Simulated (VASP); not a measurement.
Level of theory: PBE GGA, VASP's PBE PAW potentials (set 64) (plane waves; VASP).

VASP input:

**POSCAR**
```
NbC
4.5269970
  0.0000000000   0.4999999536   0.4999999536
  0.4999999536   0.0000000000   0.4999999536
  0.4999999536   0.4999999536   0.0000000000
Nb C
1 1
Cartesian
  0.0000000000   0.0000000000   0.0000000000
  0.4999999536   0.4999999536   0.4999999536
```

### KPOINTS
```
Automatic mesh
0
Gamma
14 14 14
0 0 0
```

### INCAR
```
ALGO = Normal
EDIFF = 1E-7
ENCUT = 520
GGA = PE
ISIF = 2
ISMEAR = 1
LASPH = .TRUE.
LCHARG = .FALSE.
LMAXMIX = 4
LREAL = .FALSE.
LWAVE = .FALSE.
NELM = 100
PREC = Accurate
SIGMA = 0.1
SYSTEM = NbC
```

POTCAR, in this order: Nb_sv C (PBE.64 set). Program: vasp_std.

The run wrote:

OSZICAR:
```
       N       E                     dE             d eps       ncg     rms          rms(c)
DAV:   1     0.143560600653E+03    0.14356E+03   -0.92385E+03  2496   0.141E+03
DAV:   2    -0.153160689093E+02   -0.15888E+03   -0.15347E+03  2864   0.491E+02
DAV:   3    -0.237950950576E+02   -0.84790E+01   -0.81467E+01  3692   0.907E+01
DAV:   4    -0.242997738769E+02   -0.50468E+00   -0.49769E+00  3728   0.222E+01
DAV:   5    -0.243236663134E+02   -0.23892E-01   -0.23585E-01  3956   0.400E+00    0.127E+01
DAV:   6    -0.206988993080E+02    0.36248E+01   -0.20137E+01  3856   0.385E+01    0.392E+00
DAV:   7    -0.205349152214E+02    0.16398E+00   -0.90345E-01  3628   0.984E+00    0.220E+00
DAV:   8    -0.205305686330E+02    0.43466E-02   -0.12936E-01  3424   0.397E+00    0.668E-01
DAV:   9    -0.205276832481E+02    0.28854E-02   -0.22049E-02  3360   0.127E+00    0.310E-01
DAV:  10    -0.205280524177E+02   -0.36917E-03   -0.15403E-03  3996   0.460E-01    0.108E-01
DAV:  11    -0.205279711254E+02    0.81292E-04   -0.51810E-04  3144   0.166E-01    0.255E-02
DAV:  12    -0.205279710445E+02    0.80849E-07   -0.40953E-05  3792   0.103E-01    0.117E-02
DAV:  13    -0.205279704932E+02    0.55129E-06   -0.22601E-06  4076   0.172E-02    0.591E-03
DAV:  14    -0.205279705247E+02   -0.31495E-07   -0.23674E-07  2380   0.958E-03
   1 F= -.20527971E+02 E0= -.20527708E+02  d E =-.786290E-03
```

### OUTCAR
```
------------------------ aborting loop because EDIFF is reached ----------------------------------------
  FORCE on cell =-STRESS in cart. coord.  units (eV):
  Direction    XX          YY          ZZ          XY          YZ          ZX
  --------------------------------------------------------------------------------------
  Total       -1.2040339     -1.2040339     -1.2040339      0.0000000      0.0000000      0.0000000
  in kB      -83.1723149    -83.1723149    -83.1723149      0.0000000      0.0000000      0.0000000
  external PRESSURE =     -83.1723149 kB  Pullay stress =       0.0000000 kB
  volume of cell :       23.19
      direct lattice vectors                 reciprocal lattice vectors
     0.000000000  2.263498290  2.263498290    -0.220897008  0.220897008  0.220897008
     2.263498290  0.000000000  2.263498290     0.220897008 -0.220897008  0.220897008
     2.263498290  2.263498290  0.000000000     0.220897008  0.220897008 -0.220897008
  FREE ENERGIE OF THE ION-ELECTRON SYSTEM (eV)
  ---------------------------------------------------
  free  energy   TOTEN  =       -20.5279705247 eV

  energy  without entropy=      -20.5271842343  energy(sigma->0) =      -20.52770843
```
(Selected blocks of OUTCAR.)

The compound is NbC in the rock salt structure. This cell is one point of a volume scan, at 1.03 of the reference volume. The electron count is odd and the run is not spin-polarised, which forces a metal.
